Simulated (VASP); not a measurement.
Level of theory: PBE GGA, VASP's PBE PAW potentials (set 64) (plane waves; VASP).

VASP input:

### INCAR
```
# general
SYSTEM   =  NaTaO3
PREC     =  Accurate
ENCUT    =  500
LREAL    =  .FALSE.   # projection in real space or not
LASPH    =  .TRUE.   # aspherical one-centre terms

# electronic loop
EDIFF    =  1E-6
NELM     =  100
ALGO     =  Normal   # blocked Davidson
LMAXMIX  =  6

# smearing
ISMEAR   =  0
SIGMA    =  0.05

# functional
GGA      =  PE

# output
LWAVE    =  .TRUE.
LCHARG   =  .FALSE.
```

File POSCAR:
```
NaTaO3
3.9798490
  1.0000000505   0.0000000000   0.0000000000
  0.0000000000   1.0000000505   0.0000000000
  0.0000000000   0.0000000000   1.0000000505
Na Ta O
1 1 3
Direct
  0.0000000000   0.0000000000   0.0000000000
  0.5000000000   0.5000000000   0.5000000000
  0.5000000000   0.0000000000   0.5000000000
  0.0000000000   0.5000000000   0.5000000000
  0.5000000000   0.5000000000   0.0000000000
```

**KPOINTS**
```
Automatic
0
gamma
  4 4 4
0 0 0
```

POTCAR, in this order: Na_pv Ta_pv O (PBE.64 set). Program: vasp_std.

The run wrote:

### OSZICAR
```
       N       E                     dE             d eps       ncg     rms          rms(c)
DAV:   1     0.359752943702E+03    0.35975E+03   -0.19868E+04   464   0.177E+03
DAV:   2    -0.205995804459E+02   -0.38035E+03   -0.36792E+03   524   0.477E+02
DAV:   3    -0.489955904560E+02   -0.28396E+02   -0.28255E+02   542   0.130E+02
DAV:   4    -0.495036867714E+02   -0.50810E+00   -0.50742E+00   488   0.195E+01
DAV:   5    -0.495166290962E+02   -0.12942E-01   -0.12941E-01   530   0.298E+00    0.360E+01
DAV:   6    -0.414110776127E+02    0.81056E+01   -0.41106E+01   546   0.500E+01    0.140E+01
DAV:   7    -0.412558252785E+02    0.15525E+00   -0.16912E+00   474   0.979E+00    0.879E+00
DAV:   8    -0.411996755413E+02    0.56150E-01   -0.25009E-01   494   0.487E+00    0.995E-01
DAV:   9    -0.411947855851E+02    0.48900E-02   -0.12209E-02   500   0.101E+00    0.272E-01
DAV:  10    -0.411935745477E+02    0.12110E-02   -0.15415E-02   544   0.904E-01    0.854E-02
DAV:  11    -0.411934345907E+02    0.13996E-03   -0.83535E-04   494   0.222E-01    0.282E-02
DAV:  12    -0.411934477622E+02   -0.13172E-04   -0.10292E-04   506   0.927E-02    0.728E-03
DAV:  13    -0.411934471102E+02    0.65197E-06   -0.72650E-06   536   0.235E-02
   1 F= -.41193447E+02 E0= -.41193447E+02  d E =-.151154E-11
```

**OUTCAR**
```
------------------------ aborting loop because EDIFF is reached ----------------------------------------
  FORCE on cell =-STRESS in cart. coord.  units (eV):
  Direction    XX          YY          ZZ          XY          YZ          ZX
  --------------------------------------------------------------------------------------
  Total        0.0149964      0.0149964      0.0149964     -0.0000000      0.0000000     -0.0000000
  in kB        0.3811528      0.3811528      0.3811528     -0.0000000      0.0000000     -0.0000000
  external PRESSURE =       0.3811528 kB  Pullay stress =       0.0000000 kB
  volume of cell :       63.04
      direct lattice vectors                 reciprocal lattice vectors
     3.979849201  0.000000000  0.000000000     0.251265802  0.000000000  0.000000000
     0.000000000  3.979849201  0.000000000     0.000000000  0.251265802  0.000000000
     0.000000000  0.000000000  3.979849201     0.000000000  0.000000000  0.251265802
 POSITION                                       TOTAL-FORCE (eV/Angst)
 -----------------------------------------------------------------------------------
      0.00000      0.00000      0.00000         0.000000      0.000000      0.000000
      1.98992      1.98992      1.98992         0.000000      0.000000      0.000000
      1.98992      0.00000      1.98992         0.000000      0.000000      0.000000
      0.00000      1.98992      1.98992         0.000000      0.000000      0.000000
      1.98992      1.98992      0.00000         0.000000      0.000000      0.000000
 -----------------------------------------------------------------------------------
    total drift:                                0.000000      0.000000     -0.000000
  FREE ENERGIE OF THE ION-ELECTRON SYSTEM (eV)
  ---------------------------------------------------
  free  energy   TOTEN  =       -41.1934471102 eV

  energy  without entropy=      -41.1934471102  energy(sigma->0) =      -41.19344711
```
(Selected blocks of OUTCAR.)

The structure comes from a computed database's NaTaO3 entry (Pm-3m); how it stands against other phases isn't given here. It was relaxed first.
